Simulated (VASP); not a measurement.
Take FeSi (B20), held non-magnetic, from ferromagnetic bcc Fe and diamond Si, with no thermal terms, in VASP with PAW potentials, and its formation energy.

One run gives -0.645 eV/atom. Which level is it?
A) r2SCAN
B) PBEsol
C) LDA
D) PBE

B, PBEsol.  The others give -0.727 (LDA), -0.279 (r2SCAN), -0.515 (PBE).

Only levels that ran to the end are used. Left out are those held back, those with too coarse a band path, GW runs whose mesh misses a band edge, hybrids' fits of cells that aren't cubic and levels without matching references; a question may draw on a part of the rest.
